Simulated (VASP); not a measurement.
HfO2 (space group Fm-3m): the band gap from VASP (plane waves, PAW) at several levels of theory. Gaps are without spin-orbit coupling. Each level names its cell: its own relaxed one, PBE's, or the starting one. A gap is the smallest over the k-mesh and a band path; hybrids may have named points in place of the path, and GW has the mesh alone.

| level | band gap (eV) |
|---|---|
| PBEsol (own cell) | 3.75 |
| r2SCAN (own cell) | 4.36 |

The cell of the PBEsol (own cell) run:

```cif
data_HfO2
_chemical_formula_sum 'Hf1 O2'
_space_group_name_H-M_alt 'P 1'
_space_group_IT_number 1
_cell_length_a 3.54977
_cell_length_b 3.54977
_cell_length_c 3.54977
_cell_angle_alpha 60.000
_cell_angle_beta 60.000
_cell_angle_gamma 60.000
loop_
_space_group_symop_operation_xyz
  'x, y, z'
loop_
_atom_site_label
_atom_site_type_symbol
_atom_site_fract_x
_atom_site_fract_y
_atom_site_fract_z
_atom_site_occupancy
Hf1 Hf 0.00000 0.00000 0.00000 1
O1 O 0.75000 0.75000 0.75000 1
O2 O 0.25000 0.25000 0.25000 1
```

Only levels that ran to the end are used. Left out are those held back, those with too coarse a band path, GW runs whose mesh misses a band edge, hybrids' fits of cells that aren't cubic and levels without matching references; a question may draw on a part of the rest.

The structure comes from a computed database's HfO2 entry (Fm-3m); how it stands against other phases isn't given here.
